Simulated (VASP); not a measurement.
VASP runs on KF (rock salt) share one base input (PBE GGA, plane waves, VASP's PBE PAW potentials (set 64)) and change the settings named in each case.

**INCAR**
```
ALGO=Normal   # blocked Davidson
PREC=Accurate
ISIF=2   # forces and stress, cell fixed
ENCUT=520   # plane-wave cut-off (eV)
ISMEAR=0
NELM=100
SIGMA=0.05   # width (eV)
EDIFF=1E-6   # SCF stop (eV)
LWAVE=.FALSE.
LCHARG=.FALSE.
SYSTEM=KF
LREAL=.FALSE.   # projection in real space or not
GGA=PE
LASPH=.TRUE.   # aspherical one-centre terms
```

**KPOINTS**
```
Automatic mesh
0
gamma
8 8 8
```

**POSCAR**
```
KF
1
    0.0000000000     2.6986480000     2.6947740000
    2.7028090000     0.0000000000     2.6947740000
    2.7028090000     2.6986480000     0.0000000000
K F
1 1
Direct
  0.0000000000   0.0000000000   0.0000000000
  0.4961330000   0.5038670000   0.5038670000
```

POTCAR, in this order: K_sv F (PBE.64 set). Program: vasp_std.

```json
[
 {"change": "base run", "E(σ→0) (eV/atom)": "-4.1489", "plane waves": "1067"},
 {"change": "PREC = Low", "E(σ→0) (eV/atom)": "-4.1512", "plane waves": "1067"},
 {"change": "PREC = Normal", "E(σ→0) (eV/atom)": "-4.1489", "plane waves": "1067"},
 {"change": "PREC = Single", "E(σ→0) (eV/atom)": "-4.1499", "plane waves": "1067"},
 {"change": "ADDGRID = .TRUE.", "E(σ→0) (eV/atom)": "-4.1489", "plane waves": "1067"},
 {"change": "LASPH = .FALSE.", "E(σ→0) (eV/atom)": "-4.1489", "plane waves": "1067"},
 {"change": "LREAL = Auto", "E(σ→0) (eV/atom)": "-4.1488", "plane waves": "1067"}
]
```

Left out are runs that ran out of time, are held back, or changed the cell or the kind of run, fixed moments of cells without a moment, rows past the twelfth, gaps on odd meshes, pressures of charged cells and columns that move by less than the noise.

The compound is KF in the rock salt structure. The cell was not relaxed at this level, it is distorted from the ideal structure.
